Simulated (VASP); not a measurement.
# WSeS: single point with PBEsol+D3(BJ)

The system is WSeS, a slab with vacuum.

```
S W Se
1.0
     3.23018    0.00000    0.00000
    -1.61509    2.79742    0.00000
     0.00000    0.00000   25.98000
S W Se
1 1 1
Direct
  0.66667 0.33333 0.29987
  0.33333 0.66667 0.35845
  0.66667 0.33333 0.42345
```

The cell was built by a generator and needn't be a form met in nature.

* Program: VASP 6.6.1
* Task: single point
* Functional: PBEsol
* Dispersion: D3(BJ)
* Potentials or basis: VASP PAW PBE potentials, release 64 (S, W_sv, Se)
* Cutoff: 520 eV
* k mesh: 12 × 12 × 1
* Occupations: gaussian, width 0.04 eV
* Spin: no spin polarisation

- Largest force: 0.159 eV/Å
- Band gap on the k mesh: 1.72 eV, direct
- Dispersion energy per atom: -0.265 eV

Forces in eV/Å, atoms in the order of the input:
```
S    0.000  0.000 -0.036
W    0.000  0.000 -0.123
Se   0.000  0.000  0.159
```

Levels at points of the mesh, in eV from the valence-band top:
```
           k point  band 10  band 11  band 12  band 13  band 14  band 15  band 16  band 17
(0.00, 0.00, 0.00)    -2.18    -1.31    -1.31    -0.04     2.99     2.99     3.30     3.30
(0.50, 0.00, 0.00)    -3.26    -2.08    -1.01    -0.91     2.69     3.05     3.91     4.73
```

Wall time 120 s on 1 thread of AMD EPYC 9R45 (Zen 5), with other jobs on the host, peak memory 0.34 GiB.

Caveat: the PAW data sets were made with another functional, which shifts forces and pressure a little; spin-orbit coupling is left out, which moves the levels of the heavy elements. Expect the measured gap to be larger: semilocal functionals such as PBEsol lack the derivative discontinuity.
